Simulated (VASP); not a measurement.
The system is BeCd2S3.

```
Be Cd S
1.0
     6.23883    0.00000    0.00000
    -3.11941    5.40298    0.00000
     0.00000    0.00000    3.62283
Be Cd S
1 2 3
Direct
  0.00000 0.00000 0.50000
  0.33333 0.66667 0.50000
  0.66667 0.33333 0.50000
  0.00000 0.50000 0.00000
  0.50000 0.00000 0.00000
  0.50000 0.50000 0.00000
```

The cell was built by a generator and needn't be a form met in nature.

```yaml
Program: VASP 6.6.1
Task: relaxation of cell and atoms
Functional: PBE
Potentials_or_basis: VASP PAW PBE potentials, release 64 (Be, Cd, S)
Cutoff: 520 eV
k_mesh: 3 × 3 × 4
Occupations: gaussian, width 0.15 eV
Spin: no spin polarisation
```

At the start: pressure 11.0 GPa; volume 20.35 Å³/atom.

Task: Where does the relaxation end?

Result: Over 6 steps the energy falls by 104.2 meV/atom and the volume is 23.86 Å³/atom (+17.2 %); space group P6/mmm (No. 191, to 0.05 Å).

Step by step:
```csv
step,energy change (eV),largest force (eV/Å),pressure (GPa),volume (Å³)
1,0.0000,0.0000,10.98,122.12
2,-0.5587,0.0000,-1.85,148.45
3,-0.6029,0.0000,-0.04,141.86
4,-0.6026,0.0000,0.29,141.44
5,-0.6131,0.0000,0.24,141.97
6,-0.6255,0.0000,0.22,143.16
```

Final structure:
```yaml
crystal:
  lattice:
    - [6.63415, 0.00000, 0.00000]
    - [-3.31707, 5.74534, 0.00000]
    - [0.00000, 0.00000, 3.75591]
  atoms:
    - { symbol: Be, position: [0.00000, 0.00000, 0.50000] }
    - { symbol: Cd, position: [0.33333, 0.66667, 0.50000] }
    - { symbol: Cd, position: [0.66667, 0.33333, 0.50000] }
    - { symbol: S, position: [0.00000, 0.50000, 0.00000] }
    - { symbol: S, position: [0.50000, 0.00000, 0.00000] }
    - { symbol: S, position: [0.50000, 0.50000, 0.00000] }
```

Caveat: the k mesh is coarse (spacing up to 0.43 Å⁻¹), so the values aren't converged; the volume moved by over 15 % at a fixed basis, so the end points are rough; the relaxation stopped at a loose force limit of 0.08 eV/Å, so its end isn't a converged minimum.

Timing: the PBE cell relaxation behind this (6 atoms in its input) took 44 s on one MPI rank of Intel Xeon Platinum 8488C (Sapphire Rapids). Command: `mpirun -np 1 vasp_std > vasp.out`. The host was shared, so the time is rough.
